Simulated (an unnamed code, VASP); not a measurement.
# TiTe2: VASP beside the unnamed code, part 3 of 3

Aim: how closely do two programs agree when they are given the same cell, functional and k mesh? The cell is taken from a series of runs on this material, whose earlier steps may have relaxed, scaled, displaced or heated it; both programs get it as it stands.

VASP 6.6.1 and the unnamed code.

So far: Starting point; the unnamed code: zone-centre phonons, PBE, pair 1; VASP: zone-centre phonons, PBE, pair 1; Side by side.

## Step 5: unnamed code: zone-centre phonons, PBE, pair 2

Level of this step: the unnamed code beside VASP: Kohn-Sham DFT, plane waves, PBE (unnamed code).

Second derivatives magnify differences that forces hide, and they need a tight electronic threshold.

The cell is taken from a series of runs on this material, whose earlier steps may have relaxed, scaled, displaced or heated it; both programs get it as it stands.

input.yaml

```yaml
crystal:
  lattice:
    - [3.7915277833, 0.0, 0.0]
    - [-1.8957638916, 3.2835593795, 0.0]
    - [0.0, 0.0, 30.424]
  atoms:
    - { symbol: Ti, position: [0.0, 0.0, 0.328687878] }
    - { symbol: Te, position: [0.3333333333, 0.6666666667, 0.3853954285] }
    - { symbol: Te, position: [0.6666666667, 0.3333333333, 0.2719803275] }
  periodic: [true, true, false]
kpoints:
  mp_grid: { grid: [12, 12, 1] }
hamiltonian:
  xc: pbe
  pseudopotentials: { kind: paw, paw: { folder: soft_1 } }
scf:
  occupations: { method: methfessel_paxton, width: 0.2 }
output:
  eigenvalues: true
phonons:
  method: dfpt
```

On the command line:

```console
$ dft run input.yaml --threads 8 --pin off --max-ram 16384MiB --backend cpu --events-out ev --progress --plain --runs-dir out
```

Numbers of over 12 decimals in the logs are rounded to 6 here.

What it wrote:

```text
[...]
Crystal: 3 atoms, lattice volume = 378.770 Å³
Basis set: ecut = 420 eV, 7397 PW (Γ), exchange–correlation on 54×54×432 points (8 copies of the dense FFT grid, shifted against one another)
Bands: 27, of which v1, the nominal top of the filled ones, is band 22 counted from 1 (21 counted from 0)
Symmetry: 12 space group operations
[...]
k-point 2: bands = [... 18 lower, -6.3925, -6.0802, -5.7092, -5.1021, -4.5255, -3.6740, -3.5164, -2.6069, ... 1 higher]
  k-point 42: bands = [... 18 lower, -7.5140, -7.1219, -7.0846, -6.4598, -4.0435, -3.7888, -3.5885, -2.9136, ... 1 higher]
[...]
ASR residual: 3.387e-5 → 0.000e0 eV/Å²; symmetrization residual: 1.369e-5 eV/Å²
[...]
ASR residual per site (eV/Å²): 3.39e-5 1.85e-5 1.89e-5
  Γ frequencies (cm⁻¹): 0.00 0.00 0.00 92.39 92.39 132.78 146.57 146.57 255.47
[...]
[key lines of the parts left out:]
SCF converged after 12 iterations
Free energy (F): -16461.846636 eV
Fermi energy:    -4.876805 eV
```

Wall time 21 s (8 threads of AMD EPYC 9B45 (Zen 5), shared host); peak memory 2.1 GiB.

## Step 6: VASP: zone-centre phonons, PBE, pair 2

The same cell, functional, mesh and smearing now go to VASP, with its own data sets.

INCAR

```
SYSTEM = TiTe2
PREC = Accurate
ENCUT = 500
EDIFF = 1E-08
NELM = 120
ISMEAR = 1
SIGMA = 0.2
LREAL = .FALSE.
ALGO = Normal
GGA = PE
NBANDS = 18
LASPH = .TRUE.
LORBIT = 11
LWAVE = .FALSE.
LCHARG = .FALSE.
ISIF = 2
IBRION = 8
GGA_COMPAT = .FALSE.
NELMDL = -8
KPAR = 2
```

POSCAR

```
TiTe2
1.0
    3.7915277833      0.0000000000      0.0000000000
   -1.8957638916      3.2835593795      0.0000000000
    0.0000000000      0.0000000000     30.4240000000
Ti Te
1 2
Direct
    0.0000000000      0.0000000000      0.3286878780
    0.3333333333      0.6666666667      0.3853954285
    0.6666666667      0.3333333333      0.2719803275
```

KPOINTS

```
Automatic mesh
0
Gamma
12 12 1
0 0 0
```

Potentials, in the order of the species: Ti_sv and Te (PBE family, release 64).

On the command line:

```console
$ mpirun -np 2 vasp_std
```

What it wrote:

```text
[... set-up lines as in an earlier step ...]
 entering main loop
       N       E                     dE             d eps       ncg     rms          rms(c)
DAV:   1     0.147229461987E+03    0.14723E+03   -0.97487E+03   836   0.928E+02
DAV:   2     0.105123228289E+01   -0.14618E+03   -0.14363E+03   908   0.218E+02
DAV:   3    -0.174920424041E+02   -0.18543E+02   -0.18476E+02  1232   0.708E+01
DAV:   4    -0.185414031115E+02   -0.10494E+01   -0.10451E+01   932   0.166E+01
[...]
DAV:  31    -0.161825501749E+02   -0.32041E-07    0.37795E-10   528   0.134E-04    0.255E-05
DAV:  32    -0.161825501966E+02   -0.21700E-07    0.53313E-10   534   0.586E-05    0.259E-05
DAV:  33    -0.161825501998E+02   -0.32283E-08    0.74389E-10   442   0.203E-05
   1 F= -.16182550E+02 E0= -.16183893E+02  d E =0.402989E-02
 Linear response reoptimize wavefunctions to high precision
DAV:   1    -0.161825502023E+02   -0.24152E-08    0.75273E-10   468   0.128E-05
DAV:   2    -0.161825502022E+02    0.90949E-11    0.76015E-10   432   0.603E-06
 Linear response DOF=           4
 Linear response progress:
[...]
RMM:  13    -0.418311965344E-01   -0.18154E-07   -0.20804E-07  7131   0.149E-04    0.130E-05
RMM:  14    -0.418312049833E-01   -0.84488E-08    0.13976E-07  7035   0.856E-05    0.252E-06
RMM:  15    -0.418312054524E-01   -0.46912E-09   -0.38590E-08  7159   0.488E-05    0.229E-06
 first order change of Fermi-energy   0.34020E-03
 force on displaced ion       2 direction 1 :  -2.811  -0.000   0.001
 Linear response progress:
  Degree of freedom:   4/  4
       N       E                     dE             d eps       ncg     rms          rms(c)
RMM:   1    -0.812904211827E-01   -0.81290E-01    0.35638E-02  1607   0.121E+00
RMM:   2    -0.797030503912E-01    0.15874E-02   -0.47273E-03  1468   0.353E-01    0.113E-01
RMM:   3    -0.799092710612E-01   -0.20622E-03   -0.90348E-04  1337   0.208E-01    0.115E-01
RMM:   4    -0.798113443964E-01    0.97927E-04   -0.39602E-04  1324   0.156E-01    0.499E-02
[...]
RMM:  17    -0.798833904198E-01   -0.46233E-07    0.76416E-08  1635   0.728E-05    0.209E-05
RMM:  18    -0.798833985262E-01   -0.81064E-08   -0.10046E-07  1639   0.558E-05    0.133E-05
RMM:  19    -0.798834011084E-01   -0.25822E-08    0.87465E-08  1617   0.413E-05    0.123E-05
 first order change of Fermi-energy   0.18825E+00
 force on displaced ion       2 direction 3 :   0.000  -0.000  -6.553
 Linear response finished
```

From OUTCAR (step 6):

```text
  Total       -0.4267618     -0.4267618      0.0174110     -0.0000000      0.0000000      0.0000000
  in kB       -1.8051808     -1.8051808      0.0736475     -0.0000000      0.0000000      0.0000000
  external PRESSURE =      -1.1789047 kB  Pullay stress =       0.0000000 kB

 POSITION                                       TOTAL-FORCE (eV/Angst)
 -----------------------------------------------------------------------------------
      0.00000      0.00000     10.00000         0.000000      0.000000     -0.000000
     -0.00000      2.18904     11.72527        -0.000000      0.000000      0.008681
      1.89576      1.09452      8.27473         0.000000     -0.000000     -0.008681
 -----------------------------------------------------------------------------------
    total drift:                                0.000000      0.000000     -0.000059

[... 2 further parts left out ...]
```

## Step 7: Comparison

What differs besides the data sets and the points named for the pairs above, as far as they apply: the data sets hold 44 valence electrons in the unnamed code (on its PAW soft_1 files) and 24 in VASP. Total energies have different zeros and are not compared.

Both answers:

```
                  quantity  unnamed  VASP  difference
optical mode 1 to 2 (cm⁻¹)    92.4   92.6     -0.20 %
     optical mode 3 (cm⁻¹)   132.8  132.6     +0.11 %
optical mode 4 to 5 (cm⁻¹)   146.6  146.7     -0.09 %
     optical mode 6 (cm⁻¹)   255.5  255.5     -0.01 %
```

Modes are paired by rising frequency, not by their patterns, so a pair may set unlike modes beside each other; they are those without the splitting of longitudinal modes. Where the cell holds vacuum, a pressure given here is an average over it and none of the material.

## Step 8: What came out

```yaml
r_m_s_difference_of_the_optical_zone_centre_modes_each_program_s_sorted_by_frequency_zone_centre_phonons_pbe_pair_1: 0.11 cm⁻¹
r_m_s_difference_of_the_optical_zone_centre_modes_each_program_s_sorted_by_frequency_zone_centre_phonons_pbe_pair_2: 0.15 cm⁻¹
```

What this shows: The r.m.s. difference of the optical zone-centre modes, each program's sorted by frequency is 0.11 cm⁻¹ (zone-centre phonons, PBE, pair 1). The data sets hold unlike numbers of valence electrons (44 in the unnamed code and 24 in VASP), so part of the differences may come from the potentials. Such differences can come from data sets, numerical settings and the points named under the comparisons, not from the functional's error against experiment.

[Lines on the potential files, build, host, timing and source positions are cut from VASP's logs without a mark.]

[Logs are printed without paths, hosts, clocks, repeated set-up lines and the standing remarks that a program may print on its own settings, such as how far it seeks lower states.]

[Hosts, paths, dates, database ids (printed as entryN), source tags and the programs' standing remarks are cut or masked in the printed files.]

[VASP runs that did not converge can be left out without a line of their own.]
